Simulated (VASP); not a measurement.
Computed with PBE GGA, VASP's PBE PAW potentials (set 64) (plane waves; VASP).

VASP input:

### KPOINTS
```
Automatic mesh
0
Gamma
6 6 1
0 0 0
```

INCAR:
```
# general
SYSTEM  = MoS2
PREC    = Accurate
ENCUT   = 400   # plane-wave cut-off (eV)
LREAL   = F
LASPH   = T

# electronic loop
EDIFF   = 1E-6   # SCF stop (eV)
NELM    = 100   # most electronic steps
ALGO    = Normal   # blocked Davidson
LMAXMIX = 4   # l cut-off of mixed one-centre charges

# smearing
ISMEAR  = 0
SIGMA   = 0.05

# functional
GGA     = PE   # PBE

# output
LWAVE   = T
LCHARG  = F
```

POSCAR:
```
MoS2
1
    3.1835248919    -0.0000000000     0.0000000000
   -1.5917624460     2.7570138902     0.0000000000
    0.0000000000     0.0000000000    22.2148806704
Mo S
2 4
Direct
  0.6666670000   0.3333330000   0.1514397323
  0.3333330000   0.6666670000   0.8485602677
  0.3333330000   0.6666670000   0.2217450934
  0.6666670000   0.3333330000   0.7782549066
  0.6666670000   0.3333330000   0.9188368333
  0.3333330000   0.6666670000   0.0811631667
```

POTCAR, in this order: Mo_sv S (PBE.64 set). Program: vasp_std.

What VASP printed:

### OSZICAR
```
       N       E                     dE             d eps       ncg     rms          rms(c)
DAV:   1     0.387324907057E+03    0.38732E+03   -0.25782E+04   546   0.120E+03
DAV:   2    -0.204873236328E+02   -0.40781E+03   -0.39971E+03   553   0.323E+02
DAV:   3    -0.459284419195E+02   -0.25441E+02   -0.25210E+02   549   0.728E+01
DAV:   4    -0.467094550299E+02   -0.78101E+00   -0.77879E+00   589   0.127E+01
DAV:   5    -0.467288687231E+02   -0.19414E-01   -0.19406E-01   559   0.199E+00    0.336E+01
DAV:   6    -0.444962308834E+02    0.22326E+01   -0.24238E+01   492   0.256E+01    0.131E+01
DAV:   7    -0.440703137363E+02    0.42592E+00   -0.10337E+01   493   0.166E+01    0.826E+00
DAV:   8    -0.436968603825E+02    0.37345E+00   -0.17145E+00   613   0.724E+00    0.266E+00
DAV:   9    -0.437085022598E+02   -0.11642E-01   -0.19417E-01   590   0.205E+00    0.140E+00
DAV:  10    -0.436960998344E+02    0.12402E-01   -0.78280E-02   549   0.153E+00    0.335E-01
DAV:  11    -0.436956191326E+02    0.48070E-03   -0.40733E-03   542   0.349E-01    0.142E-01
DAV:  12    -0.436953997529E+02    0.21938E-03   -0.35340E-04   541   0.865E-02    0.829E-02
DAV:  13    -0.436950989758E+02    0.30078E-03   -0.77575E-04   550   0.133E-01    0.303E-02
DAV:  14    -0.436950820145E+02    0.16961E-04   -0.52018E-05   492   0.365E-02    0.230E-02
DAV:  15    -0.436951493953E+02   -0.67381E-04   -0.46762E-05   471   0.256E-02    0.138E-02
DAV:  16    -0.436952548999E+02   -0.10550E-03   -0.22445E-05   508   0.203E-02    0.926E-03
DAV:  17    -0.436953483874E+02   -0.93488E-04   -0.11845E-05   479   0.164E-02    0.641E-03
DAV:  18    -0.436954469672E+02   -0.98580E-04   -0.34996E-06   444   0.985E-03    0.211E-03
DAV:  19    -0.436954911539E+02   -0.44187E-04   -0.24124E-06   406   0.552E-03    0.347E-03
DAV:  20    -0.436955050832E+02   -0.13929E-04   -0.11416E-06   388   0.540E-03    0.167E-03
DAV:  21    -0.436955060108E+02   -0.92762E-06   -0.13342E-07   357   0.151E-03
   1 F= -.43695506E+02 E0= -.43695506E+02  d E =-.186111E-27
```

**OUTCAR**
```
------------------------ aborting loop because EDIFF is reached ----------------------------------------
  FORCE on cell =-STRESS in cart. coord.  units (eV):
  Direction    XX          YY          ZZ          XY          YZ          ZX
  --------------------------------------------------------------------------------------
  Total       -0.0902292     -0.0902292      0.0195582      0.0000000      0.0000000      0.0000000
  in kB       -0.7414234     -0.7414237      0.1607119      0.0000000      0.0000000      0.0000000
  external PRESSURE =      -0.4407117 kB  Pullay stress =       0.0000000 kB
  volume of cell :      194.98
      direct lattice vectors                 reciprocal lattice vectors
     3.183524892  0.000000000  0.000000000     0.314117224  0.181355633  0.000000000
    -1.591762446  2.757013890  0.000000000     0.000000000  0.362711267  0.000000000
     0.000000000  0.000000000 22.214880670     0.000000000  0.000000000  0.045014872
 POSITION                                       TOTAL-FORCE (eV/Angst)
 -----------------------------------------------------------------------------------
      1.59176      0.91900      3.36422         0.000000     -0.000000      0.017740
     -0.00000      1.83801     18.85067         0.000000      0.000000     -0.017740
     -0.00000      1.83801      4.92604        -0.000000      0.000000      0.019808
      1.59176      0.91900     17.28884        -0.000000     -0.000000     -0.019808
      1.59176      0.91900     20.41185        -0.000000     -0.000000      0.012810
     -0.00000      1.83801      1.80303        -0.000000      0.000000     -0.012810
 -----------------------------------------------------------------------------------
    total drift:                                0.000000     -0.000000      0.000000
  FREE ENERGIE OF THE ION-ELECTRON SYSTEM (eV)
  ---------------------------------------------------
  free  energy   TOTEN  =       -43.6955060108 eV

  energy  without entropy=      -43.6955060108  energy(sigma->0) =      -43.69550601
```
(Selected blocks of OUTCAR.)

The cell holds a wide vacuum, so values per volume refer to the whole cell.

The cell is a sheet with vacuum, built from a database entry that may be metastable or hypothetical.
